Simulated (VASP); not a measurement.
These are modified Becke-Johnson potential (mBJ), VASP's PBE PAW potentials (set 64) (plane waves; VASP) values and carry that method's errors.

VASP input:

**POSCAR**
```
Sn8Ge8
1
    0.0006509602     6.2177451991     6.2227724869
    6.2150270712     0.0033690881     6.2200950596
    6.2183961593     6.2183961593     0.0000000000
Sn Ge
8 8
Direct
  0.0088458198   0.0086325800   0.9901883903
  0.0123525386   0.9958952270   0.4968860871
  0.0091484593   0.4922073514   0.9908284866
  0.1335022117   0.6166769518   0.1342401777
  0.6126474614   0.1291047730   0.1301338527
  0.6161541802   0.1163674200   0.6326667900
  0.6158515407   0.6327926486   0.1171842972
  0.4914977883   0.5083230482   0.5094193412
  0.1379334287   0.1196589354   0.1211469191
  0.1348019886   0.1330109116   0.6166065820
  0.9972724534   0.4949579413   0.5124428581
  0.1208097888   0.6200428940   0.6197857584
  0.4870665713   0.0053410646   0.0037392832
  0.4901980114   0.9919890884   0.5094194822
  0.5041902112   0.5049571060   0.9856384412
  0.6277275466   0.6300420587   0.6296732528
```

File KPOINTS:
```
Automatic mesh
0
Gamma
4 4 4
0 0 0
```

### INCAR
```
# general
SYSTEM  = Sn8Ge8
PREC    = Accurate
ENCUT   = 400
LREAL   = Auto
LASPH   = .TRUE.

# electronic loop
EDIFF   = 1E-6
NELM    = 200
ALGO    = Normal
LMAXMIX = 4
LMIXTAU = .TRUE.

# smearing
ISMEAR  = 0
SIGMA   = 0.05

# functional
METAGGA = MBJ

# ions
ISIF    = 0

# output
LWAVE   = .FALSE.
LCHARG  = .FALSE.
```

POTCAR, in this order: Sn_d Ge_d (PBE.64 set). Program: vasp_std. Read from the step before: WAVECAR.

What VASP printed:

**OUTCAR**
```
 ion  position               nearest neighbor table
   1  0.009  0.009  0.990-   9 2.67  10 2.68   4 2.81   5 2.85
   2  0.012  0.996  0.497-   9 2.70  12 2.70  10 2.73   6 2.85
   3  0.009  0.492  0.991-  12 2.67   9 2.67   4 2.82   7 2.82
   4  0.134  0.617  0.134-  15 2.67  11 2.72   1 2.81   3 2.82
   5  0.613  0.129  0.130-  13 2.70  15 2.70  14 2.73   1 2.85
   6  0.616  0.116  0.633-  13 2.67  14 2.68   8 2.81   2 2.85
   7  0.616  0.633  0.117-  15 2.67  13 2.67   8 2.82   3 2.82
   8  0.491  0.508  0.509-  12 2.67  16 2.72   6 2.81   7 2.82
   9  0.138  0.120  0.121-  13 2.51   1 2.67   3 2.67   2 2.70
  10  0.135  0.133  0.617-  14 2.56  11 2.60   1 2.68   2 2.73
  11  0.997  0.495  0.512-  12 2.56  10 2.60  16 2.65   4 2.72
  12  0.121  0.620  0.620-  11 2.56   3 2.67   8 2.67   2 2.70
  13  0.487  0.005  0.004-   9 2.51   6 2.67   7 2.67   5 2.70
  14  0.490  0.992  0.509-  10 2.56  16 2.60   6 2.68   5 2.73
  15  0.504  0.505  0.986-  16 2.56   7 2.67   4 2.67   5 2.70
  16  0.628  0.630  0.630-  15 2.56  14 2.60  11 2.65   8 2.72
  LATTYP: Found a base centered monoclinic cell.
 ALAT       =    15.2291733196
 B/A-ratio  =     0.5774535492
 C/A-ratio  =     0.5770802657
 COS(beta)  =    -0.5765789406
 Subroutine PRICEL returns:
 Original cell was already a primitive cell.
 Subroutine GETGRP returns: Found  2 space group operations
...
```

### OSZICAR
```
       N       E                     dE             d eps       ncg     rms          rms(c)
DAV:   1     0.322569905019E+04    0.32257E+04   -0.17263E+01  7528   0.192E+01    0.379E+00
DAV:   2     0.322515149249E+04   -0.54756E+00   -0.84584E+00  6450   0.106E+01    0.378E+00
DAV:   3     0.322636913577E+04    0.12176E+01   -0.75459E-01  8320   0.310E+00    0.321E+00
DAV:   4     0.323102530877E+04    0.46562E+01   -0.44011E+00  7020   0.744E+00    0.135E+00
DAV:   5     0.323149854395E+04    0.47324E+00   -0.14785E+00  6974   0.428E+00    0.780E-01
DAV:   6     0.323185502372E+04    0.35648E+00   -0.20045E-01  7016   0.111E+00    0.348E-01
DAV:   7     0.323202403160E+04    0.16901E+00   -0.28401E-02  7366   0.507E-01    0.247E-01
DAV:   8     0.323228610122E+04    0.26207E+00   -0.13338E-02  6680   0.380E-01    0.149E-01
DAV:   9     0.323230552749E+04    0.19426E-01   -0.44181E-03  6920   0.331E-01    0.764E-02
DAV:  10     0.323236050636E+04    0.54979E-01   -0.24788E-03  6824   0.174E-01    0.477E-02
DAV:  11     0.323237202379E+04    0.11517E-01   -0.57721E-04  7040   0.797E-02    0.313E-02
DAV:  12     0.323238826202E+04    0.16238E-01   -0.12697E-04  8626   0.336E-02    0.196E-02
DAV:  13     0.323239541180E+04    0.71498E-02   -0.44319E-05  6314   0.274E-02    0.833E-03
DAV:  14     0.323239210706E+04   -0.33047E-02   -0.29909E-05  5738   0.176E-02    0.478E-03
DAV:  15     0.323238873496E+04   -0.33721E-02   -0.52651E-06  6152   0.743E-03    0.389E-03
DAV:  16     0.323238688328E+04   -0.18517E-02   -0.99788E-07  3998   0.397E-03    0.273E-03
DAV:  17     0.323238362803E+04   -0.32553E-02   -0.25987E-06  4728   0.513E-03    0.167E-03
DAV:  18     0.323238133911E+04   -0.22889E-02   -0.10909E-06  4016   0.389E-03    0.711E-04
DAV:  19     0.323238092596E+04   -0.41315E-03   -0.68108E-07  3548   0.316E-03    0.729E-04
DAV:  20     0.323238031779E+04   -0.60817E-03   -0.15148E-07  3540   0.186E-03    0.539E-04
DAV:  21     0.323237953695E+04   -0.78084E-03   -0.65824E-08  3540   0.138E-03    0.238E-04
DAV:  22     0.323237934055E+04   -0.19639E-03   -0.49991E-08  3534   0.104E-03    0.139E-04
DAV:  23     0.323237923046E+04   -0.11009E-03   -0.19935E-08  3522   0.633E-04    0.956E-05
DAV:  24     0.323237925560E+04    0.25143E-04   -0.11274E-08  3522   0.533E-04    0.794E-05
DAV:  25     0.323237926568E+04    0.10074E-04   -0.65524E-09  3522   0.361E-04    0.639E-05
DAV:  26     0.323237922942E+04   -0.36259E-04   -0.36652E-09  3522   0.281E-04    0.501E-05
DAV:  27     0.323237923075E+04    0.13277E-05   -0.21172E-09  3522   0.268E-04    0.335E-05
DAV:  28     0.323237922742E+04   -0.33279E-05   -0.15590E-09  3510   0.198E-04    0.233E-05
DAV:  29     0.323237918942E+04   -0.38001E-04   -0.91200E-10  3504   0.151E-04    0.175E-05
DAV:  30     0.323237919301E+04    0.35941E-05   -0.59571E-10  3504   0.117E-04    0.148E-05
DAV:  31     0.323237919815E+04    0.51427E-05   -0.39676E-10  3504   0.952E-05    0.113E-05
DAV:  32     0.323237919307E+04   -0.50873E-05   -0.26273E-10  3498   0.710E-05    0.112E-05
DAV:  33     0.323237919508E+04    0.20188E-05   -0.15003E-10  3468   0.648E-05    0.682E-06
DAV:  34     0.323237919556E+04    0.47795E-06   -0.11897E-10  3468   0.498E-05
   1 F= 0.32323792E+04 E0= 0.32323803E+04  d E =-.215531E-02
```

**OUTCAR**
```
------------------------ aborting loop because EDIFF is reached ----------------------------------------
  volume of cell :      480.84
      direct lattice vectors                 reciprocal lattice vectors
     0.000650960  6.217745199  6.222772487    -0.080441294  0.080441294  0.080332182
     6.215027071  0.003369088  6.220095060     0.080475920 -0.080475920  0.080402486
     6.218396159  6.218396159  0.000000000     0.080389272  0.080423898 -0.080367334
  FREE ENERGIE OF THE ION-ELECTRON SYSTEM (eV)
  ---------------------------------------------------
  free  energy   TOTEN  =      3232.3791955626 eV

  energy  without entropy=     3232.3813508749  energy(sigma->0) =     3232.38027322

     CMBJ =    1.0000

     CMBJA=   -0.0120

     CMBJB=    1.0230

     CMBJE=    0.5000

    CMBJ =    1.1986
```
(Selected blocks of OUTCAR.)

OUTCAR:
```
 val. band max:        4.6909316789   @ k =   0.0000   0.0000   0.2500

 cond. band min:       4.8279687114   @ k =   0.0000   0.0000   0.2500


 Fermi energy:         4.8237196459

 k-point     1 :       0.0000    0.0000    0.0000
  band No.  band energies     occupation
      1     -20.4897      2.00000
      2     -20.4715      2.00000
      3     -20.4598      2.00000
      4     -20.4470      2.00000
      5     -20.4427      2.00000
      6     -20.4121      2.00000
      7     -20.4115      2.00000
      8     -20.4015      2.00000
      9     -20.3852      2.00000
     10     -20.3749      2.00000
     11     -20.3708      2.00000
     12     -20.3184      2.00000
     13     -20.3022      2.00000
     14     -20.2945      2.00000
     15     -20.2798      2.00000
     16     -20.2757      2.00000
     17     -20.2729      2.00000
     18     -20.2449      2.00000
     19     -20.2431      2.00000
     20     -20.2210      2.00000
     21     -20.1993      2.00000
     22     -20.1371      2.00000
     23     -20.1369      2.00000
     24     -20.1339      2.00000
     25     -20.1337      2.00000
     26     -20.1229      2.00000
     27     -20.1219      2.00000
     28     -20.1133      2.00000
     29     -20.1119      2.00000
     30     -20.1028      2.00000
     31     -20.1009      2.00000
     32     -20.1009      2.00000
     33     -20.1004      2.00000
     34     -20.0990      2.00000
     35     -20.0989      2.00000
     36     -20.0819      2.00000
     37     -20.0799      2.00000
     38     -20.0407      2.00000
     39     -20.0396      2.00000
     40     -20.0100      2.00000
     41     -17.2598      2.00000
     42     -17.2566      2.00000
     43     -17.2099      2.00000
     44     -17.1962      2.00000
     45     -17.1686      2.00000
     46     -17.1569      2.00000
     47     -17.1489      2.00000
     48     -17.1487      2.00000
     49     -17.1467      2.00000
     50     -17.1331      2.00000
     51     -17.1229      2.00000
...
```

mBJ is a potential without an energy functional, so only the levels count. Unless said otherwise, spin-orbit coupling is left out, though it shifts the bands of the heavy elements here.

On this mesh the alloy is a metal: the bands overlap, so the printed "val. band max" and "cond. band min" are only the nearest levels below and above the Fermi energy, and their difference is no band gap.

The cell is a generated model of a diamond-type Ge-Sn alloy. Its shape comes from a PBE relaxation.
